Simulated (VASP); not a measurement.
These are PBE GGA, VASP's PBE PAW potentials (set 64) (plane waves; VASP 6.6.1) values and carry that method's errors.

Input for VASP

### INCAR
```
! general
SYSTEM  = Mg3Sb2
PREC    = Accurate
ENCUT   = 500
LREAL   = .FALSE.   ! projection in real space or not
LASPH   = .TRUE.   ! aspherical one-centre terms

! electronic loop
EDIFF   = 1E-6
NELM    = 100   ! most electronic steps
ALGO    = Normal
LMAXMIX = 4   ! l cut-off of mixed one-centre charges

! smearing
ISMEAR  = 0
SIGMA   = 0.05   ! width (eV)

! functional
GGA     = PE   ! PBE

! ions
IBRION  = 2   ! conjugate gradients
NSW     = 40   ! most ionic steps
ISIF    = 3   ! ions, shape and volume
EDIFFG  = -0.02
PSTRESS = 50

! output
LWAVE   = .FALSE.
LCHARG  = .FALSE.
```

POSCAR:
```
Mg3Sb2
1
    2.2291534566    -3.8610072581     0.0000000000
    2.2291534566     3.8610072581    -0.0000000000
   -0.0000000000    -0.0000000000     7.0120774349
Mg Sb
3 2
Direct
  0.0000000000   0.0000000000   1.0000000000
  0.3333330000   0.6666670000   0.6315811961
  0.6666670000   0.3333330000   0.3684188039
  0.3333330000   0.6666670000   0.2207411834
  0.6666670000   0.3333330000   0.7792588166
```

File KPOINTS:
```
Automatic mesh
0
Gamma
6 6 3
0 0 0
```

POTCAR, in this order: Mg Sb (PBE.64 set). Program: vasp_std.

Unless said otherwise, spin-orbit coupling is left out, though it shifts the bands of the heavy elements here.

Estimate the energy per atom (σ→0) and band gap (on the k-mesh).

| Item | Value |
|---|---|
| energy per atom (σ→0) | -2.887 eV/atom |
| band gap (on the k-mesh) | 0.09 eV |

OSZICAR:
```
...
DAV:   6    -0.145344391796E+02    0.44157E+00   -0.58935E-01   452   0.366E+00    0.291E+00
DAV:   7    -0.144382420919E+02    0.96197E-01   -0.45093E-01   488   0.332E+00    0.107E+00
DAV:   8    -0.144372358172E+02    0.10063E-02   -0.21768E-02   468   0.926E-01    0.503E-02
DAV:   9    -0.144371883100E+02    0.47507E-04   -0.96152E-04   492   0.220E-01    0.299E-02
DAV:  10    -0.144372286927E+02   -0.40383E-04   -0.11318E-04   452   0.707E-02    0.126E-02
DAV:  11    -0.144372397622E+02   -0.11070E-04   -0.18504E-05   460   0.282E-02    0.705E-03
DAV:  12    -0.144372402474E+02   -0.48516E-06   -0.68877E-06   496   0.143E-02
   1 F= -.10670404E+02 E0= -.10670229E+02  d E =-.106704E+02
```

The compound is Mg3Sb2 in the a-la2o3 structure. It was relaxed first under an external pressure of 5 GPa. F and E0 in the last line of OSZICAR include the pressure-volume term (enthalpy); the energy per atom in the table leaves it out.
